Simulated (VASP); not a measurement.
Output of a VASP run:

OUTCAR:
```
 ion  position               nearest neighbor table
   1  0.333  0.667  0.283-   3 2.60   3 2.60   3 2.60   2 3.01   2 3.01   2 3.01   2 3.45   2 3.45
                             2 3.45
   2  0.667  0.333  0.717-   3 2.60   3 2.60   3 2.60   1 3.01   1 3.01   1 3.01   1 3.45   1 3.45
                             1 3.45
   3  0.000  0.000  0.000-   1 2.60   2 2.60   2 2.60   1 2.60   2 2.60   1 2.60
  LATTYP: Found a hexagonal cell.
 ALAT       =     3.8935814287
 C/A-ratio  =     1.1844921564
 Subroutine PRICEL returns:
 Original cell was already a primitive cell.
 Subroutine GETGRP returns: Found 12 space group operations
The static configuration has the point symmetry D_3d.
The dynamic configuration has the point symmetry D_3d.
 Subroutine INISYM returns: Found 12 space group operations
 Subroutine IBZKPT returns following result:
 Found     69 irreducible k-points:

 Following reciprocal coordinates:
            Coordinates               Weight
  0.000000  0.000000  0.000000      1.000000
  0.111111 -0.000000  0.000000      6.000000
  0.222222  0.000000  0.000000      6.000000
  0.333333  0.000000  0.000000      6.000000
  0.444444  0.000000  0.000000      6.000000
  0.111111  0.111111  0.000000      6.000000
  0.222222  0.111111  0.000000     12.000000
  0.333333  0.111111  0.000000     12.000000
  0.444444  0.111111  0.000000      6.000000
  0.222222  0.222222  0.000000      6.000000
  0.333333  0.222222  0.000000     12.000000
  0.333333  0.333333  0.000000      2.000000
  0.000000  0.000000  0.142857      2.000000
  0.111111 -0.000000  0.142857      6.000000
 -0.000000  0.111111  0.142857      6.000000
  0.222222  0.000000  0.142857      6.000000
  0.000000  0.222222  0.142857      6.000000
  0.333333  0.000000  0.142857      6.000000
  0.000000  0.333333  0.142857      6.000000
  0.444444  0.000000  0.142857      6.000000
  0.000000  0.444444  0.142857      6.000000
  0.111111  0.111111  0.142857     12.000000
  0.222222  0.111111  0.142857     12.000000
 -0.111111  0.333333  0.142857     12.000000
  0.333333  0.111111  0.142857     12.000000
 -0.111111  0.444444  0.142857     12.000000
  0.444444  0.111111  0.142857     12.000000
  0.222222  0.222222  0.142857     12.000000
  0.333333  0.222222  0.142857     12.000000
 -0.222222 -0.444444  0.142857     12.000000
  0.333333  0.333333  0.142857      4.000000
  0.000000  0.000000  0.285714      2.000000
  0.111111 -0.000000  0.285714      6.000000
 -0.000000  0.111111  0.285714      6.000000
  0.222222  0.000000  0.285714      6.000000
  0.000000  0.222222  0.285714      6.000000
  0.333333  0.000000  0.285714      6.000000
  0.000000  0.333333  0.285714      6.000000
  0.444444  0.000000  0.285714      6.000000
  0.000000  0.444444  0.285714      6.000000
   k-points           NKPTS =     69   k-points in BZ     NKDIM =     69   number of bands    NBANDS=     15
   number of dos      NEDOS =    301   number of ions     NIONS =      3
   total plane-waves  NPLWV =  28224
   dimension x,y,z NGX =    28 NGY =   28 NGZ =   36
   dimension x,y,z NGXF=    56 NGYF=   56 NGZF=   72
   ions per type =               2   1
   PREC   = accura    normal or accurate (medium, high low for compatibility)
   ISTART =      0    job   : 0-new  1-cont  2-samecut
   ICHARG =      2    charge: 1-file 2-atom 10-const
   ISPIN  =      1    spin polarized calculation?
   LNONCOLLINEAR =      F non collinear calculations
   LSORBIT =      F    spin-orbit coupling
   INIWAV =      1    electr: 0-lowe 1-rand  2-diag
   ENCUT  =  500.0 eV  36.75 Ry    6.06 a.u.   7.10  7.10  8.41*2*pi/ulx,y,z
   NELM   =    100;   NELMIN=  2; NELMDL= -5     # of ELM steps
   EDIFF  = 0.1E-05   stopping-criterion for ELM
   LREAL  =      F    real-space projection
   NLSPLINE    = F    spline interpolate recip. space projectors
   LMAXMIX     =    6 max onsite mixed and CHGCAR
   VOSKOWN=      0    Vosko Wilk Nusair interpolation
...
```

File OSZICAR:
```
       N       E                     dE             d eps       ncg     rms          rms(c)
DAV:   1     0.110155692448E+03    0.11016E+03   -0.96230E+03  2118   0.124E+03
DAV:   2    -0.118921007789E+02   -0.12205E+03   -0.11943E+03  2616   0.226E+02
DAV:   3    -0.162367414792E+02   -0.43446E+01   -0.43059E+01  2644   0.451E+01
DAV:   4    -0.162827359580E+02   -0.45994E-01   -0.45984E-01  2486   0.518E+00
DAV:   5    -0.162836640787E+02   -0.92812E-03   -0.92811E-03  2637   0.685E-01    0.177E+01
DAV:   6    -0.159589497063E+02    0.32471E+00   -0.19257E+00  2210   0.130E+01    0.112E+01
DAV:   7    -0.158737205450E+02    0.85229E-01   -0.53307E-01  2147   0.744E+00    0.407E+00
DAV:   8    -0.158377749771E+02    0.35946E-01   -0.82168E-02  2280   0.284E+00    0.845E-01
DAV:   9    -0.158369090711E+02    0.86591E-03   -0.87985E-03  2448   0.768E-01    0.303E-01
DAV:  10    -0.158368472266E+02    0.61844E-04   -0.74612E-04  2504   0.224E-01    0.850E-02
DAV:  11    -0.158368427127E+02    0.45139E-05   -0.86154E-05  2385   0.781E-02    0.388E-02
DAV:  12    -0.158368414126E+02    0.13001E-05   -0.91495E-06  2357   0.287E-02    0.309E-02
DAV:  13    -0.158368401918E+02    0.12209E-05   -0.30803E-06  1720   0.148E-02    0.803E-03
DAV:  14    -0.158368401967E+02   -0.48897E-08   -0.42652E-07  1175   0.441E-03
   1 F= -.82784354E+01 E0= -.82784661E+01  d E =-.827844E+01
```

File OUTCAR:
```
------------------------ aborting loop because EDIFF is reached ----------------------------------------
  FORCE on cell =-STRESS in cart. coord.  units (eV):
  Direction    XX          YY          ZZ          XY          YZ          ZX
  --------------------------------------------------------------------------------------
  Total        7.5319872      7.5319782      7.5300665      0.0000000      0.0000000      0.0000000
  in kB      199.3009740    199.3007351    199.2501505      0.0000000      0.0000000      0.0000000
  external PRESSURE =      -0.7160468 kB  Pullay stress =     200.0000000 kB
  volume of cell :       60.55
      direct lattice vectors                 reciprocal lattice vectors
     1.946791590 -3.371939924  0.000000000     0.256832833 -0.148282594  0.000000000
     1.946791590  3.371939924  0.000000000     0.256832833  0.148282594  0.000000000
     0.000000000  0.000000000  4.611916663     0.000000000  0.000000000  0.216829590
  FREE ENERGIE OF THE ION-ELECTRON SYSTEM (eV)
  ---------------------------------------------------
  free  energy   TOTEN  =       -15.8368401967 eV

  energy  without entropy=      -15.8369324588  energy(sigma->0) =      -15.83687095
  enthalpy is  TOTEN    =        -8.2784353573 eV   P V=        7.5584048393

 reached required accuracy - stopping structural energy minimisation
```
(Selected blocks of OUTCAR.)

File POSCAR:
```
PtTe2
1
    1.9467915895    -3.3719399237     0.0000000000
    1.9467915895     3.3719399237     0.0000000000
    0.0000000000    -0.0000000000     4.6119166626
Te Pt
2 1
Direct
  0.3333330000   0.6666670000   0.2834457922
  0.6666670000   0.3333330000   0.7165542078
  0.0000000000   0.0000000000   0.0000000000
```

Question: Reconstruct the remaining input files.

Answer: One answer among several that fit: the input of the run itself, LDA (Ceperley-Alder, Perdew-Zunger), plane waves, VASP's LDA PAW potentials (set 64).

INCAR:
```
SYSTEM=PtTe2
PREC=Accurate; ENCUT=500; LREAL=.FALSE.
LASPH=.TRUE.
EDIFF=1E-6; NELM=100; ALGO=Normal
LMAXMIX=6
ISMEAR=1; SIGMA=0.1
IBRION=2; NSW=40; ISIF=3
EDIFFG=-0.02; PSTRESS=200
LWAVE=.FALSE.; LCHARG=.FALSE.
```

### KPOINTS
```
Automatic mesh
0
Gamma
9 9 7
0 0 0
```

POTCAR, in this order: Te Pt (LDA.64 set). Program: vasp_std.

The compound is PtTe2 in the 1T layered structure. It was relaxed first under an external pressure of 20 GPa.
